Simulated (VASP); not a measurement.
Calculation: PBE GGA, VASP's PBE PAW potentials (set 64) (plane waves; VASP 6.6.1).

Input for VASP

File KPOINTS:
```
Automatic mesh
0
gamma
 6 6 6
0 0 0
```

**INCAR**
```
# general
SYSTEM   = TiSi
PREC     = Accurate
ENCUT    = 300
LREAL    = .FALSE.
LASPH    = .TRUE.

# electronic loop
EDIFF    = 1E-8   # SCF stop (eV)
NELM     = 100   # most electronic steps
ALGO     = Normal   # blocked Davidson
LMAXMIX  = 4   # l cut-off of mixed one-centre charges

# smearing
ISMEAR   = 0   # Gaussian
SIGMA    = 0.136   # width (eV)

# functional
GGA      = PE

# ions
IBRION   = 8   # DFPT with symmetry
NSW      = 1
ISIF     = 2   # forces and stress, cell fixed

# output
LWAVE    = .FALSE.
LCHARG   = .FALSE.

# other
LEPSILON = .TRUE.
```

**POSCAR**
```
TiSi
1
    3.0863580000     0.0000000000     0.0000000000
    0.0000000000     3.0863580000     0.0000000000
    0.0000000000     0.0000000000     3.0863580000
Ti Si
1 1
Direct
  0.0000000000   0.0000000000   0.0000000000
  0.5000000000   0.5000000000   0.5000000000
```

POTCAR, in this order: Ti_sv Si (PBE.64 set). Program: vasp_std.

Output

### OUTCAR
```
 ion  position               nearest neighbor table
   1  0.000  0.000  0.000-   2 2.67   2 2.67   2 2.67   2 2.67   2 2.67   2 2.67   2 2.67   2 2.67
  LATTYP: Found a simple cubic cell.
 ALAT       =     3.0863580000
 Subroutine PRICEL returns:
 Original cell was already a primitive cell.
 Subroutine GETGRP returns: Found 48 space group operations
The static configuration has the point symmetry O_h .
The dynamic configuration has the point symmetry O_h .
 Subroutine INISYM returns: Found 48 space group operations
 Subroutine IBZKPT returns following result:
 Found     20 irreducible k-points:

 Following reciprocal coordinates:
            Coordinates               Weight
  0.000000  0.000000  0.000000      1.000000
  0.166667  0.000000  0.000000      6.000000
  0.333333  0.000000  0.000000      6.000000
  0.500000  0.000000  0.000000      3.000000
  0.166667  0.166667  0.000000     12.000000
  0.333333  0.166667  0.000000     24.000000
  0.500000  0.166667  0.000000     12.000000
  0.333333  0.333333  0.000000     12.000000
  0.500000  0.333333  0.000000     12.000000
  0.500000  0.500000  0.000000      3.000000
...
```

### OSZICAR
```
...
RMM:   1    -0.371838898810E+01   -0.37184E+01   -0.25581E+01  1517   0.168E+01
RMM:   2    -0.724619142204E+01   -0.35278E+01   -0.98203E-02  1756   0.365E+00    0.241E+00
RMM:   3    -0.721420114688E+01    0.31990E-01   -0.13778E-01  1694   0.397E+00    0.117E+00
RMM:   4    -0.726464683566E+01   -0.50446E-01   -0.10795E-01  1788   0.341E+00    0.230E-01
RMM:   5    -0.727676019058E+01   -0.12113E-01   -0.16956E-02  1947   0.942E-01    0.814E-02
RMM:   6    -0.728414821585E+01   -0.73880E-02   -0.33977E-03  2038   0.375E-01    0.206E-02
RMM:   7    -0.728452724914E+01   -0.37903E-03   -0.47589E-04  2062   0.163E-01    0.153E-02
RMM:   8    -0.728451878764E+01    0.84615E-05   -0.13418E-04  2242   0.664E-02    0.148E-02
RMM:   9    -0.728455643015E+01   -0.37643E-04   -0.41522E-05  1920   0.445E-02    0.472E-03
RMM:  10    -0.728451391304E+01    0.42517E-04   -0.16677E-04  2076   0.199E-02    0.333E-03
RMM:  11    -0.728453661658E+01   -0.22704E-04    0.14123E-05  2104   0.980E-03    0.142E-03
RMM:  12    -0.728454610590E+01   -0.94893E-05   -0.42759E-05  2091   0.571E-03    0.283E-04
RMM:  13    -0.728454663915E+01   -0.53326E-06   -0.98360E-06  2299   0.280E-03    0.316E-04
RMM:  14    -0.728454706244E+01   -0.42329E-06    0.34301E-05  2166   0.139E-03    0.153E-04
RMM:  15    -0.728454757681E+01   -0.51436E-06   -0.11513E-05  2096   0.831E-04    0.546E-05
RMM:  16    -0.728454720574E+01    0.37107E-06    0.27350E-06  1872   0.437E-04    0.409E-05
RMM:  17    -0.728454726283E+01   -0.57095E-07   -0.52884E-06  1438   0.251E-04    0.341E-05
RMM:  18    -0.728454710083E+01    0.16200E-06    0.68899E-07  1156   0.160E-04    0.438E-05
RMM:  19    -0.728454733438E+01   -0.23355E-06   -0.24502E-06  1178   0.128E-04    0.174E-05
RMM:  20    -0.728454747330E+01   -0.13892E-06    0.12438E-07  1041   0.963E-05    0.458E-06
 Linear response to external field, progress :
  Direction:   3
       N       E                     dE             d eps       ncg     rms          rms(c)
RMM:   1    -0.371978953686E+01   -0.37198E+01   -0.25595E+01  1519   0.167E+01
RMM:   2    -0.724569735539E+01   -0.35259E+01   -0.66423E-02  1755   0.362E+00    0.241E+00
RMM:   3    -0.721422629404E+01    0.31471E-01   -0.13701E-01  1685   0.396E+00    0.117E+00
RMM:   4    -0.726481826494E+01   -0.50592E-01   -0.10922E-01  1776   0.341E+00    0.230E-01
RMM:   5    -0.727670372762E+01   -0.11885E-01   -0.16965E-02  1934   0.943E-01    0.819E-02
RMM:   6    -0.728415651181E+01   -0.74528E-02   -0.33721E-03  2029   0.375E-01    0.205E-02
RMM:   7    -0.728452999052E+01   -0.37348E-03   -0.56872E-04  2054   0.165E-01    0.155E-02
RMM:   8    -0.728451883005E+01    0.11160E-04   -0.10153E-04  2242   0.664E-02    0.150E-02
RMM:   9    -0.728455901717E+01   -0.40187E-04   -0.15371E-05  1906   0.436E-02    0.453E-03
RMM:  10    -0.728450991652E+01    0.49101E-04    0.20743E-04  2055   0.195E-02    0.348E-03
RMM:  11    -0.728453235394E+01   -0.22437E-04   -0.10193E-04  2103   0.970E-03    0.146E-03
RMM:  12    -0.728454032488E+01   -0.79709E-05    0.64959E-05  2061   0.571E-03    0.292E-04
RMM:  13    -0.728454221659E+01   -0.18917E-05    0.29556E-05  2309   0.278E-03    0.380E-04
RMM:  14    -0.728454210716E+01    0.10943E-06   -0.53158E-06  2190   0.134E-03    0.276E-04
RMM:  15    -0.728454266256E+01   -0.55540E-06   -0.35347E-06  2064   0.759E-04    0.210E-04
RMM:  16    -0.728454291204E+01   -0.24948E-06    0.20900E-06  1899   0.564E-04    0.348E-05
RMM:  17    -0.728454275465E+01    0.15739E-06   -0.32039E-06  1778   0.285E-04    0.200E-05
RMM:  18    -0.728454280876E+01   -0.54113E-07    0.42965E-07  1167   0.159E-04    0.217E-05
RMM:  19    -0.728454289629E+01   -0.87523E-07   -0.55113E-07  1071   0.117E-04    0.782E-06
 Linear response DOF=           2
 Linear response progress:
  Degree of freedom:   1/  2
       N       E                     dE             d eps       ncg     rms          rms(c)
RMM:   1    -0.680285290267E+00   -0.68029E+00    0.19853E+01  1018   0.166E+02
RMM:   2    -0.628677876873E+00    0.51607E-01   -0.31661E-01  1537   0.526E+00    0.205E-01
RMM:   3    -0.627485906949E+00    0.11920E-02   -0.24766E-02  1719   0.125E+00    0.902E-02
RMM:   4    -0.628537932139E+00   -0.10520E-02   -0.15685E-02  1859   0.586E-01    0.254E-02
RMM:   5    -0.629675920750E+00   -0.11380E-02   -0.60143E-04  1840   0.165E-01    0.834E-03
RMM:   6    -0.630091975485E+00   -0.41605E-03   -0.20290E-04  1899   0.671E-02    0.255E-03
RMM:   7    -0.630196002380E+00   -0.10403E-03   -0.32380E-05  1965   0.243E-02    0.489E-04
RMM:   8    -0.630212716298E+00   -0.16714E-04   -0.17776E-05  2072   0.119E-02    0.313E-04
RMM:   9    -0.630220072986E+00   -0.73567E-05   -0.12122E-05  2049   0.556E-03    0.194E-04
RMM:  10    -0.630232934281E+00   -0.12861E-04   -0.67270E-06  1907   0.358E-03    0.159E-04
RMM:  11    -0.630229181615E+00    0.37527E-05   -0.41055E-06  2026   0.237E-03    0.458E-05
RMM:  12    -0.630228634173E+00    0.54744E-06   -0.32233E-06  2170   0.180E-03    0.358E-05
RMM:  13    -0.630227854441E+00    0.77973E-06   -0.25821E-06  1981   0.143E-03    0.553E-05
RMM:  14    -0.630227850299E+00    0.41411E-08   -0.17040E-06  1957   0.121E-03    0.466E-05
RMM:  15    -0.630228706202E+00   -0.85590E-06   -0.11670E-06  1828   0.104E-03    0.280E-05
RMM:  16    -0.630229291675E+00   -0.58547E-06   -0.73844E-07  1863   0.883E-04    0.218E-05
RMM:  17    -0.630229362988E+00   -0.71313E-07   -0.42131E-07  2281   0.736E-04    0.271E-05
RMM:  18    -0.630229698894E+00   -0.33591E-06   -0.15063E-07  2278   0.711E-04    0.190E-05
RMM:  19    -0.630229887474E+00   -0.18858E-06    0.56744E-08  1894   0.559E-04    0.212E-05
RMM:  20    -0.630229824608E+00    0.62866E-07    0.20899E-07  1719   0.496E-04    0.259E-05
RMM:  21    -0.630229735044E+00    0.89564E-07    0.32483E-07  1722   0.439E-04    0.308E-05
RMM:  22    -0.630229712904E+00    0.22140E-07    0.39445E-07  1813   0.390E-04    0.362E-05
RMM:  23    -0.630229729818E+00   -0.16913E-07    0.44251E-07  1920   0.347E-04    0.405E-05
RMM:  24    -0.630229735483E+00   -0.56657E-08    0.46838E-07  1778   0.310E-04    0.439E-05
RMM:  25    -0.630229761670E+00   -0.26186E-07    0.48147E-07  1568   0.280E-04    0.466E-05
RMM:  26    -0.630229791464E+00   -0.29794E-07    0.48854E-07  1648   0.254E-04    0.492E-05
RMM:  27    -0.630229791274E+00    0.18980E-09    0.48586E-07  1391   0.230E-04    0.518E-05
 Linear response progress:
  Degree of freedom:   2/  2
       N       E                     dE             d eps       ncg     rms          rms(c)
RMM:   1    -0.163476902542E-01   -0.16348E-01    0.78698E-03  1698   0.149E+00
RMM:   2    -0.161467244471E-01    0.20097E-03   -0.18606E-03  1806   0.305E-01    0.700E-02
RMM:   3    -0.163308184866E-01   -0.18409E-03   -0.51061E-04  1885   0.137E-01    0.372E-02
RMM:   4    -0.166379802544E-01   -0.30716E-03   -0.20258E-04  1850   0.911E-02    0.821E-03
RMM:   5    -0.166120464092E-01    0.25934E-04   -0.37628E-05  1853   0.341E-02    0.303E-03
RMM:   6    -0.166534420905E-01   -0.41396E-04   -0.76079E-06  1880   0.171E-02    0.128E-03
RMM:   7    -0.166431925155E-01    0.10250E-04   -0.19756E-06  2031   0.737E-03    0.379E-04
RMM:   8    -0.166433645312E-01   -0.17202E-06   -0.82818E-07  2084   0.260E-03    0.283E-04
RMM:   9    -0.166448817983E-01   -0.15173E-05    0.20457E-07  2017   0.124E-03    0.739E-05
RMM:  10    -0.166452124635E-01   -0.33067E-06    0.78799E-08  2100   0.602E-04    0.352E-05
RMM:  11    -0.166452809659E-01   -0.68502E-07    0.10724E-07  2171   0.270E-04    0.151E-05
RMM:  12    -0.166452048925E-01    0.76073E-07    0.79951E-09  2099   0.129E-04    0.523E-06
RMM:  13    -0.166452022151E-01    0.26774E-08   -0.30157E-08  2169   0.635E-05    0.289E-06
 Linear response finished
```

### OUTCAR
```
------------------------ aborting loop because EDIFF is reached ----------------------------------------

 HEAD OF MICROSCOPIC STATIC DIELECTRIC TENSOR (INDEPENDENT PARTICLE, excluding Hartree and local field effects)
 ------------------------------------------------------
          91.059961     0.000000     0.000000
          -0.000000    91.059961     0.000000
           0.000000     0.000000    91.059961
 ------------------------------------------------------

 MACROSCOPIC STATIC DIELECTRIC TENSOR (including local field effects in DFT)
 ------------------------------------------------------
          89.345484    -0.000000     0.000000
           0.000000    89.345484     0.000000
           0.000000     0.000000    89.345484
 ------------------------------------------------------

 PIEZOELECTRIC TENSOR (including local field effects)  for field in x, y, z        (e  Angst)
          XX          YY          ZZ          XY          YZ          ZX
  --------------------------------------------------------------------------------
  x     0.00000     0.00000     0.00000     0.00000     0.00000     0.00000
  y     0.00000     0.00000     0.00000     0.00000     0.00000     0.00000
  z     0.00000     0.00000     0.00000     0.00000     0.00000     0.00000

 PIEZOELECTRIC TENSOR (including local field effects)  for field in x, y, z        (C/m^2)
          XX          YY          ZZ          XY          YZ          ZX
  --------------------------------------------------------------------------------
  x     0.00000     0.00000     0.00000     0.00000     0.00000     0.00000
  y     0.00000     0.00000     0.00000     0.00000     0.00000     0.00000
  z     0.00000     0.00000     0.00000     0.00000     0.00000     0.00000

 BORN EFFECTIVE CHARGES (including local field effects) (in |e|, cummulative output)
 ---------------------------------------------------------------------------------
 ion    1
    1     0.09477    -0.00000    -0.00000
    2    -0.00000     0.09477     0.00000
    3     0.00000     0.00000     0.09477
 ion    2
    1    -0.09477     0.00000     0.00000
    2     0.00000    -0.09477    -0.00000
    3    -0.00000    -0.00000    -0.09477

   1 f  =    8.333785 THz    52.362715 2PiTHz  277.985141 cm-1    34.465749 meV
             X         Y         Z           dx          dy          dz
      0.000000  0.000000  0.000000    -0.608930   -0.000000    0.000000
      1.543179  1.543179  1.543179     0.793224    0.000000   -0.000000

   2 f  =    8.333785 THz    52.362715 2PiTHz  277.985141 cm-1    34.465749 meV
             X         Y         Z           dx          dy          dz
      0.000000  0.000000  0.000000     0.000000   -0.608930   -0.000000
      1.543179  1.543179  1.543179    -0.000000    0.793224    0.000000

   3 f  =    8.333785 THz    52.362715 2PiTHz  277.985141 cm-1    34.465749 meV
             X         Y         Z           dx          dy          dz
      0.000000  0.000000  0.000000    -0.000000   -0.000000   -0.608930
      1.543179  1.543179  1.543179     0.000000   -0.000000    0.793224

   4 f/i=    0.009366 THz     0.058851 2PiTHz    0.312428 cm-1     0.038736 meV
             X         Y         Z           dx          dy          dz
      0.000000  0.000000  0.000000     0.603975   -0.486104   -0.167695
      1.543179  1.543179  1.543179     0.463650   -0.373164   -0.128734

   5 f/i=    0.009366 THz     0.058851 2PiTHz    0.312428 cm-1     0.038736 meV
             X         Y         Z           dx          dy          dz
      0.000000  0.000000  0.000000    -0.158076    0.070641   -0.774097
      1.543179  1.543179  1.543179    -0.121349    0.054228   -0.594246

   6 f/i=    0.009366 THz     0.058851 2PiTHz    0.312428 cm-1     0.038736 meV
             X         Y         Z           dx          dy          dz
      0.000000  0.000000  0.000000    -0.489317   -0.622830    0.043085
      1.543179  1.543179  1.543179    -0.375631   -0.478124    0.033075

 MACROSCOPIC STATIC DIELECTRIC TENSOR IONIC CONTRIBUTION
 ------------------------------------------------------
           0.010984    -0.000000     0.000000
          -0.000000     0.010984     0.000000
           0.000000     0.000000     0.010984
 ------------------------------------------------------

 ELASTIC MODULI CONTR FROM IONIC RELAXATION (kBar)
 Direction    XX          YY          ZZ          XY          YZ          ZX
 --------------------------------------------------------------------------------
 XX           0.0000      0.0000      0.0000      0.0000      0.0000      0.0000
 YY           0.0000      0.0000      0.0000      0.0000      0.0000      0.0000
 ZZ           0.0000      0.0000      0.0000      0.0000      0.0000      0.0000
 XY           0.0000      0.0000      0.0000      0.0000      0.0000      0.0000
 YZ           0.0000      0.0000      0.0000      0.0000      0.0000      0.0000
 ZX           0.0000      0.0000      0.0000      0.0000      0.0000      0.0000
 --------------------------------------------------------------------------------

 PIEZOELECTRIC TENSOR IONIC CONTR  for field in x, y, z        (C/m^2)
          XX          YY          ZZ          XY          YZ          ZX
  --------------------------------------------------------------------------------
  x     0.00000     0.00000     0.00000     0.00000     0.00000     0.00000
  y     0.00000     0.00000     0.00000     0.00000     0.00000     0.00000
  z     0.00000     0.00000     0.00000     0.00000     0.00000     0.00000
```
(Selected blocks of OUTCAR.)

At this cut-off the stress carries a Pulay error, which pulls relaxed volumes low. This cell is a metal in this run (no gap), so the printed static dielectric tensors, Born charges and piezoelectric tensors have no physical meaning: the response leaves out the free carriers, which screen a static field completely. The phonon frequencies at Γ are the usable result.

The structure was generated: TiSi was put into an ordered model structure, which need not be its known phase. The cell was not relaxed at this level. The k-mesh is coarse (spacing up to 0.34 per Å, 2π included), so the numbers may not be converged in it. The run is one of a series of settings (EDIFF = 1E-8, IBRION = 8, LEPSILON = .TRUE., NSW = 1 against the base run), some of them coarse on purpose.
